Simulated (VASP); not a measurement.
# BaTa2Bi2O9 (P1) in VASP: notebook

Runs on BaTa2Bi2O9. Level: PBE. Tasks: single point.

All numbers are computed with VASP 6.6.1; they aren't measurements. Logs are shortened: lines on timing, memory, paths and dates and some standing lists are left out, and cuts for length are marked.

**1. The structure**

The typed cell holds 14 atoms: a = 4.013 Å, b = 3.993 Å, c = 13.310 Å, α = 84.69°, β = 80.72°, γ = 90.34°.

The cell was built by a generator and needn't be a form met in nature.

**2. Single point, PBE**

Input file INCAR:

```
PREC = Accurate
ENCUT = 520
EDIFF = 1E-6
ISMEAR = -1
SIGMA = 0.05
LREAL = F
LASPH = T
NELM = 100
ALGO = Fast
ISIF = 2
LWAVE = F
LCHARG = F
GGA = PE
NBANDS = 71
```

Input file KPOINTS:

```
Automatic mesh
0
Gamma
  4 4 1
```

Input file POSCAR:

```
BaTa2Bi2O9
1.0
   -0.0113800000      4.0127990000     -0.0232450000
    3.9911160000     -0.0113800000      0.1149960000
    1.6151890000      2.0764450000    -13.0472460000
O Ba Ta Bi
9 1 2 2
Direct
    0.3581581866      0.3598721305      0.3203516258
    0.6440760049      0.6258484338      0.6751190650
    0.5094539719      0.4943304065      0.0016942857
    0.7509449341      0.2621867933      0.4970965304
    0.2574070220      0.7390766482      0.4959293656
    0.9251186142      0.4246258784      0.1589323061
    0.4018919806      0.9302277496      0.1552967953
    0.0922172869      0.5827723049      0.8407781146
    0.5738029267      0.0744300038      0.8426624365
    0.9841188970      0.9938217043      0.9984581173
    0.3803624251      0.4186928678      0.1747317005
    0.5853140226      0.5849123149      0.8224040500
    0.1922709080      0.1907194104      0.5974884379
    0.7690221021      0.7880691833      0.3989718508
```

Potentials or basis: VASP PAW PBE potentials, release 64 (O, Ba_sv, Ta_pv, Bi_d).

On the command line:

```sh
cat potpaw_PBE.64/O/POTCAR potpaw_PBE.64/Ba_sv/POTCAR potpaw_PBE.64/Ta_pv/POTCAR potpaw_PBE.64/Bi_d/POTCAR > POTCAR
mpirun -np 1 vasp_std > vasp.out
```

OUTCAR:

```text
PREC = Accurate
   ENCUT = 520
   EDIFF = 1E-6
   ISMEAR = -1
   LREAL = F
   LASPH = T
   NELM = 100
   ISIF = 2
   GGA = PE

 ion  position               nearest neighbor table
   1  0.358  0.360  0.320-  11 1.92  14 2.76
   2  0.644  0.626  0.675-  12 1.93  13 2.88  13 2.93
   3  0.509  0.494  0.002-  11 2.27  12 2.35  10 2.74  10 2.77  10 2.90  10 2.91
   4  0.751  0.262  0.497-  14 2.36  13 2.39  14 2.39  13 2.42
   5  0.257  0.739  0.496-  14 2.24  13 2.34  13 2.45  14 2.51
   6  0.925  0.425  0.159-  11 1.87  11 2.16  10 2.85  10 2.95
   7  0.402  0.930  0.155-  11 1.99  11 2.03  10 2.86  10 2.88
   8  0.092  0.583  0.841-  12 1.95  12 2.09  10 2.76  10 2.98
   9  0.574  0.074  0.843-  12 2.00  12 2.03  10 2.85  10 2.88
  10  0.984  0.994  0.998-   3 2.74   8 2.76   3 2.77   9 2.85   6 2.85   7 2.86   7 2.88   9 2.88
                             3 2.90   3 2.91   6 2.95   8 2.98  12 3.55  11 3.58  12 3.59  11 3.63
  11  0.380  0.419  0.175-   6 1.87   1 1.92   7 1.99   7 2.03   6 2.16   3 2.27  10 3.58  10 3.63
                            10 3.68  10 3.71
  12  0.585  0.585  0.822-   2 1.93   8 1.95   9 2.00   9 2.03   8 2.09   3 2.35  10 3.55  10 3.59
                            10 3.72  10 3.74
  13  0.192  0.191  0.597-   5 2.34   4 2.39   4 2.42   5 2.45   2 2.88   2 2.93  14 3.71  14 3.83
                            14 3.85
  14  0.769  0.788  0.399-   5 2.24   4 2.36   4 2.39   5 2.51   1 2.76  13 3.71  13 3.83  13 3.85

  LATTYP: Found a triclinic cell.
 ALAT       =    13.2672452142
 B/A-ratio  =     0.3024653872
 C/A-ratio  =     0.3009508378
 COS(alpha) =     0.0058515900
 COS(beta)  =     0.0946920955
 COS(gamma) =     0.1406082179

  Lattice vectors:

 A1 = (  -1.6265690000,   1.9363540000,  13.0240010000)
 A2 = (  -0.0113800000,   4.0127990000,  -0.0232450000)
 A3 = (  -3.9911160000,   0.0113800000,  -0.1149960000)

Analysis of symmetry for initial positions (statically):
=====================================================================
 Subroutine PRICEL returns:
 Original cell was already a primitive cell.

 Routine SETGRP: Setting up the symmetry group for a
 triclinic supercell.

 Subroutine GETGRP returns: Found  1 space group operations
 (whereof  1 operations were pure point group operations)
 out of a pool of  2 trial point group operations.

The static configuration has the point symmetry C_1 .

Analysis of symmetry for dynamics (positions and initial velocities):
=====================================================================
 Subroutine PRICEL returns:
 Original cell was already a primitive cell.

 Routine SETGRP: Setting up the symmetry group for a
 triclinic supercell.

 Subroutine GETGRP returns: Found  1 space group operations
 (whereof  1 operations were pure point group operations)
 out of a pool of  2 trial point group operations.

The dynamic configuration has the point symmetry C_1 .

 Subroutine INISYM returns: Found  1 space group operations
 (whereof  1 operations are pure point group operations),
 and found     1 'primitive' translations

----------------------------------------------------------------------------------------

                                     Primitive cell

  volume of cell :     209.5121

  direct lattice vectors                    reciprocal lattice vectors
    -0.011380000  4.012799000 -0.023245000    -0.000431026  0.249431033  0.039643127
     3.991116000 -0.011380000  0.114996000     0.249664414  0.000887885  0.031048611
     1.615189000  2.076445000-13.047246000     0.002201264 -0.000436561 -0.076441499

  length of vectors
     4.012882461  3.992788563 13.309811701     0.252562078  0.251589197  0.076474433

  position of ions in fractional coordinates (direct lattice)
     0.358158187  0.359872131  0.320351626
     0.644076005  0.625848434  0.675119065
     0.509453972  0.494330406  0.001694286
     0.750944934  0.262186793  0.497096530
     0.257407022  0.739076648  0.495929366
     0.925118614  0.424625878  0.158932306
     0.401891981  0.930227750  0.155296795
     0.092217287  0.582772305  0.840778115
     0.573802927  0.074430004  0.842662436
     0.984118897  0.993821704  0.998458117
     0.380362425  0.418692868  0.174731700
     0.585314023  0.584912315  0.822404050
     0.192270908  0.190719410  0.597488438
     0.769022102  0.788069183  0.398971851

  ion indices of the primitive-cell ions
   primitive index   ion index
                 1           1
                 2           2
                 3           3
                 4           4
                 5           5
                 6           6
                 7           7
                 8           8
                 9           9
                10          10
                11          11
                12          12
                13          13
                14          14

----------------------------------------------------------------------------------------

 KPOINTS: Automatic mesh

[... 74 lines left out ...]
  Fermi-wavevector in a.u.,A,eV,Ry     =   1.344284  2.540329 24.587094  1.807100
  Thomas-Fermi vector in A             =   2.472290
   LORBIT       =      0    0 simple, 1 ext, 2 COOP (PROOUT), +10 PAW based schemes
   GGA     = PE    functional components
   LHFCALC =     F    Hartree Fock is set to
   AEXX    =    0.0000 exact exchange contribution
   IVDW    =     0    specifies the selected vdW correction
   LEPSILON=     F    determine dielectric tensor
   LRPA    =     F    only Hartree local field effects (RPA)
 non-spin polarized calculation
 RMM-DIIS sequential band-by-band and
  energy-cutoff  :      520.00
  volume of cell :      209.51
 maximum number of plane-waves:      5691
 NGX is ok and might be reduce to    30
   NGX = 15   NGY = 15   NGZ = 49

 number of electron     116.0000010 magnetization

 Free energy of the ion-electron system (eV)
  ---------------------------------------------------
  ext. energy  EPLUGINS =         0.00000000
  ---------------------------------------------------
  free energy    TOTEN  =      -110.06222497 eV

  energy without entropy =     -110.06222461  energy(sigma->0) =     -110.06222479

 E-fermi :   4.5402     XC(G=0): -10.5572

 val. band max:        3.8727287222   @ k =   0.5000   0.5000   0.0000
 cond. band min:       5.1960621757   @ k =   0.0000   0.0000   0.0000
 fundamental gap:      1.3233334535
 Fermi energy:         4.5401724276

 k-point     1 :       0.0000    0.0000    0.0000
  band No.  band energies     occupation
      1     -31.0978      2.00000
      2     -31.0804      2.00000
      3     -31.0253      2.00000
      4     -30.6668      2.00000
      5     -30.6003      2.00000
      6     -30.5534      2.00000
[... 62 lines left out ...]
     69       9.3675      0.00000
     70       9.7946      0.00000

 k-point     2 :       0.2500    0.0000    0.0000
  band No.  band energies     occupation
      1     -31.1358      2.00000
      2     -31.0792      2.00000
      3     -31.0251      2.00000
      4     -30.7074      2.00000
      5     -30.5988      2.00000
      6     -30.5516      2.00000
[... 62 lines left out ...]
     69       8.4153      0.00000
     70      10.3497      0.00000

 k-point     3 :       0.5000    0.0000    0.0000
  band No.  band energies     occupation
      1     -31.1740      2.00000
      2     -31.0777      2.00000
      3     -31.0241      2.00000
      4     -30.7474      2.00000
      5     -30.5972      2.00000
      6     -30.5499      2.00000
[... 500 lines left out ...]
     69       8.8905      0.00000
     70       9.1280      0.00000

 k-point    10 :       0.5000    0.5000    0.0000
  band No.  band energies     occupation
      1     -31.1705      2.00000
      2     -31.1573      2.00000
      3     -31.0235      2.00000
      4     -30.7438      2.00000
      5     -30.6761      2.00000
      6     -30.5515      2.00000
[... 62 lines left out ...]
     69       9.6839      0.00000
     70      10.9549      0.00000
 [bands above 70 left out]

------------------------ aborting loop because EDIFF is reached ----------------------------------------

  FORCE on cell =-STRESS in cart. coord.  units (eV):
  Direction    XX          YY          ZZ          XY          YZ          ZX
  --------------------------------------------------------------------------------------
  -------------------------------------------------------------------------------------
  Total       -7.9950493     -6.1520671     -9.5884160      0.3241835      2.0223666     -4.5646548
  in kB      -61.1396117    -47.0459880    -73.3243799      2.4790908     15.4654095    -34.9067545
  external PRESSURE =     -60.5033265 kB  Pullay stress =       0.0000000 kB

 VOLUME and BASIS-vectors are now :
 -----------------------------------------------------------------------------
  energy-cutoff  :      520.00
  volume of cell :      209.51
      direct lattice vectors                 reciprocal lattice vectors
    -0.011380000  4.012799000 -0.023245000    -0.000431026  0.249431033  0.039643127
     3.991116000 -0.011380000  0.114996000     0.249664414  0.000887885  0.031048611
     1.615189000  2.076445000-13.047246000     0.002201264 -0.000436561 -0.076441499

 POSITION                                       TOTAL-FORCE (eV/Angst)
 -----------------------------------------------------------------------------------
      1.94964      2.09831     -4.14665         0.281782      0.026800      0.480952
      3.58095      3.97927     -8.75145         0.069948      0.397387     -1.156874
      1.96987      2.04223      0.02290         0.072294     -0.147508      0.284975
      1.84078      4.04260     -6.47305        -0.554242     -0.067844     -0.259768
      3.74783      2.05428     -6.39150         0.391158     -0.319498     -0.516465
      1.94091      4.03750     -2.04630         0.158443     -1.143377     -0.241004
      3.95891      1.92459     -1.92857        -0.056338      0.381014     -0.438956
      3.68288      2.10925    -10.90497        -0.225677     -0.743636      0.423151
      1.65159      4.05145    -10.99920        -0.168149      0.366040      0.545959
      5.56796      6.01101    -12.93572         0.201308      0.192612     -0.318846
      1.94895      1.88437     -2.24046         0.054311      1.048193      0.577656
      3.65613      4.04977    -10.67645        -0.252144     -0.034102     -0.259611
      1.72405      2.01003     -7.77812         0.511379      0.061351      1.276620
      3.78094      3.90541     -5.13273        -0.484075     -0.017432     -0.397788
 -----------------------------------------------------------------------------------
    total drift:                               -0.000997     -0.002396      0.000501

  FREE ENERGIE OF THE ION-ELECTRON SYSTEM (eV)
  ---------------------------------------------------
  free  energy   TOTEN  =      -110.0622249726 eV

  energy  without entropy=     -110.0622246066  energy(sigma->0) =     -110.06222479
```

Wall time 6.2 min (1 thread of Intel Xeon Platinum 8488C (Sapphire Rapids), shared host); peak memory 0.36 GiB.

What came out:

- Free energy: -110.0622 eV
- Pressure: -6.1 GPa
- Largest force: 1.377 eV/Å
- Band gap on the k mesh: 1.32 eV, indirect (least direct gap 1.62 eV)

Forces in eV/Å, atoms in the order of the input:
```
O    0.282  0.027  0.481
O    0.070  0.397 -1.157
O    0.072 -0.148  0.285
O   -0.554 -0.068 -0.260
O    0.391 -0.319 -0.516
O    0.158 -1.143 -0.241
O   -0.056  0.381 -0.439
O   -0.226 -0.744  0.423
O   -0.168  0.366  0.546
Ba   0.201  0.193 -0.319
Ta   0.054  1.048  0.578
Ta  -0.252 -0.034 -0.260
Bi   0.511  0.061  1.277
Bi  -0.484 -0.017 -0.398
```

Levels at points of the mesh, in eV from the valence-band top:
```csv
k point,band 55,band 56,band 57,band 58,band 59,band 60,band 61,band 62
"(0.00, 0.00, 0.00)",-1.41,-1.00,-0.40,-0.30,1.32,1.57,1.75,2.19
"(0.50, 0.00, 0.00)",-1.06,-0.99,-0.83,-0.49,2.62,2.98,3.34,3.41
"(0.00, 0.50, 0.00)",-1.11,-1.02,-0.96,-0.37,2.52,2.98,3.26,3.51
"(0.50, 0.50, 0.00)",-0.87,-0.57,-0.07,0.00,2.57,2.63,3.98,4.21
```

Caveat: the k mesh is coarse (spacing up to 0.48 Å⁻¹), so the values aren't converged; spin-orbit coupling is left out, which as a rule narrows the gap of such compounds by several tenths of an eV; an odd mesh through Γ misses points on the zone boundary, where band edges often lie; forces of over 1 eV/Å show positions far from the minimum, so gaps and moduli don't describe the material at rest. Expect the measured gap to be larger: semilocal functionals such as PBE lack the derivative discontinuity.

**3. Single point, PBE**

Input file INCAR:

```
PREC = Accurate ; ENCUT = 520
EDIFF = 1E-6 ; ISMEAR = -1
SIGMA = 0.05 ; LREAL = False
LASPH = True ; NELM = 100
ALGO = Fast ; ISIF = 2
LWAVE = False ; LCHARG = False
GGA = PE ; NBANDS = 71
```

KPOINTS is that of step 2.

Input file POSCAR:

```
BaTa2Bi2O9
1.0
   -0.0113800000      4.0127990000     -0.0232450000
    3.9911160000     -0.0113800000      0.1149960000
    1.6151890000      2.0764450000    -13.0472460000
O Ba Ta Bi
9 1 2 2
Direct
    0.3623118080      0.3933642699      0.3234046771
    0.6504550330      0.5972367325      0.6816868486
    0.5152659458      0.4884917040      0.0022020153
    0.7482301064      0.2526555261      0.4979400838
    0.2448171948      0.7564765484      0.4991894842
    0.8982479676      0.4116012332      0.1657098917
    0.3992890086      0.9353240389      0.1591269951
    0.0859485350      0.6023050600      0.8394303901
    0.5818449590      0.0702220713      0.8410260120
    0.9835072925      1.0008768662      1.0009154583
    0.3837983317      0.4173324637      0.1730109306
    0.5896843991      0.5847202255      0.8229546889
    0.1952429195      0.1926124019      0.5973947478
    0.7663239376      0.7847653159      0.3993256257
```

Potentials or basis: VASP PAW PBE potentials, release 64 (O, Ba_sv, Ta_pv, Bi_d).

On the command line:

```sh
cat potpaw_PBE.64/O/POTCAR potpaw_PBE.64/Ba_sv/POTCAR potpaw_PBE.64/Ta_pv/POTCAR potpaw_PBE.64/Bi_d/POTCAR > POTCAR
mpirun -np 1 vasp_std > vasp.out
```

Wall time 5.4 min (1 thread of Intel Xeon Platinum 8488C (Sapphire Rapids), shared host); peak memory 0.37 GiB.

The run converged. Its results:

```yaml
Free_energy: -110.1620 eV
Pressure: -5.5 GPa
Largest_force: 1.395 eV/Å
Band_gap_on_the_k_mesh: 1.74 eV, indirect (least direct gap 2.06 eV)
```

Forces in eV/Å, atoms in the order of the input:
```
O    0.073 -0.286  1.363
O    0.161  0.205  0.419
O    0.256 -0.501 -0.555
O    0.017 -0.138 -0.335
O   -0.205  0.062 -0.341
O    0.398  0.596  0.249
O   -0.434 -0.048 -0.061
O   -0.563 -0.203  0.025
O    0.310  0.080  0.047
Ba  -0.030  0.170  0.128
Ta   0.416  0.341 -0.891
Ta  -0.336 -0.045 -0.808
Bi   0.685 -0.060  1.070
Bi  -0.747 -0.173 -0.310
```

Stress tensor (GPa, compression positive):
```
-4.32  0.10 -2.52
 0.10 -5.91  1.47
-2.52  1.47 -6.42
```

Levels at points of the mesh, in eV from the valence-band top:
```csv
k point,band 54,band 55,band 56,band 57,band 58,band 59,band 60,band 61,band 62,band 63
"(0.00, 0.00, 0.00)",-1.18,-1.09,-0.86,-0.43,-0.32,1.74,2.06,2.09,2.15,3.29
"(0.50, 0.00, 0.00)",-1.12,-0.92,-0.78,-0.59,-0.25,3.14,3.35,3.58,3.71,4.05
"(0.00, 0.50, 0.00)",-1.18,-0.93,-0.77,-0.60,-0.25,3.03,3.23,3.51,3.86,4.10
"(0.50, 0.50, 0.00)",-0.81,-0.41,-0.34,-0.06,0.00,2.91,2.98,4.51,4.69,4.90
```

Caveat: the k mesh is coarse (spacing up to 0.48 Å⁻¹), so the values aren't converged; spin-orbit coupling is left out, which as a rule narrows the gap of such compounds by several tenths of an eV; an odd mesh through Γ misses points on the zone boundary, where band edges often lie; forces of over 1 eV/Å show positions far from the minimum, so gaps and moduli don't describe the material at rest. A hybrid or GW would open this gap; PBE tends to underestimate it.

**4. Single point, PBE**

Input file INCAR:

```
SYSTEM = BaTa2Bi2O9
  ALGO = Fast
  EDIFF = 1E-6
  ENCUT = 520
  GGA = PE
  ISIF = 2
  ISMEAR = -1
  LASPH = .True.
  LCHARG = .False.
  LREAL = .False.
  LWAVE = .False.
  NBANDS = 71
  NELM = 100
  PREC = Accurate
  SIGMA = 0.05
```

Input file KPOINTS:

```
k-points
0
Gamma
  4 4 1
  0 0 0
```

Input file POSCAR:

```
BaTa2Bi2O9
1.0
   -0.0113800000      4.0127990000     -0.0232450000
    3.9911160000     -0.0113800000      0.1149960000
    1.6151890000      2.0764450000    -13.0472460000
O Ba Ta Bi
9 1 2 2
Direct
    0.3583435829      0.4249550380      0.3173814944
    0.6582663684      0.5828393395      0.6836776735
    0.5077419975      0.4932335559      0.0069216464
    0.7469290270      0.2387522542      0.5002251195
    0.2435392281      0.7725246600      0.5050393145
    0.8917578461      0.4034713780      0.1674696471
    0.3934104033      0.9313959109      0.1627393995
    0.0726538910      0.6048725651      0.8393056348
    0.5886770546      0.0729895445      0.8393311284
    0.9850085130      1.0071457026      1.0029161100
    0.3876385888      0.4170988172      0.1716124642
    0.5936357536      0.5844140408      0.8243390378
    0.1970182181      0.1941665454      0.5964719058
    0.7625115022      0.7815994559      0.3998276902
```

On the command line:

```sh
cat potpaw_PBE.64/O/POTCAR potpaw_PBE.64/Ba_sv/POTCAR potpaw_PBE.64/Ta_pv/POTCAR potpaw_PBE.64/Bi_d/POTCAR > POTCAR
mpirun -np 1 vasp_std > vasp.out
```

It took 5.4 min on 1 thread of Intel Xeon Platinum 8488C (Sapphire Rapids), shared host; peak memory 0.37 GiB.

It converged, with:

```
Free energy            : -110.1169 eV
Pressure               : -3.5 GPa
Largest force          : 1.335 eV/Å
Band gap on the k mesh : 1.83 eV, indirect (least direct gap 2.18 eV)
```

Forces in eV/Å, atoms in the order of the input:
```
O    0.029 -0.130 -0.385
O    0.381  0.009  0.307
O    0.152 -0.479 -0.118
O    0.612 -0.145  0.102
O   -1.199  0.108  0.577
O    0.362  0.789  0.439
O   -0.132 -0.108  0.327
O   -0.522  0.647 -0.284
O    0.235 -0.324 -0.408
Ba  -0.186  0.090  0.174
Ta   0.444  0.044 -0.429
Ta  -0.369 -0.230 -0.081
Bi   1.080 -0.112  0.110
Bi  -0.887 -0.158 -0.330
```

Stress tensor (GPa, compression positive):
```
-2.10  0.04 -2.01
 0.04 -4.79  0.99
-2.01  0.99 -3.75
```

Levels at points of the mesh, in eV from the valence-band top:
```
           k point  band 54  band 55  band 56  band 57  band 58  band 59  band 60  band 61  band 62  band 63
(0.00, 0.00, 0.00)    -1.01    -0.91    -0.76    -0.45    -0.35     1.83     2.14     2.27     2.39     3.48
(0.50, 0.00, 0.00)    -1.01    -0.85    -0.78    -0.47    -0.15     3.26     3.49     3.76     3.84     3.97
(0.00, 0.50, 0.00)    -1.15    -0.88    -0.63    -0.46    -0.14     3.26     3.37     3.54     3.99     4.30
(0.50, 0.50, 0.00)    -0.69    -0.19    -0.14    -0.04     0.00     2.90     3.05     4.59     4.81     5.06
```

Caveat: the k mesh is coarse (spacing up to 0.48 Å⁻¹), so the values aren't converged; spin-orbit coupling is left out, which as a rule narrows the gap of such compounds by several tenths of an eV; an odd mesh through Γ misses points on the zone boundary, where band edges often lie; forces of over 1 eV/Å show positions far from the minimum, so gaps and moduli don't describe the material at rest.
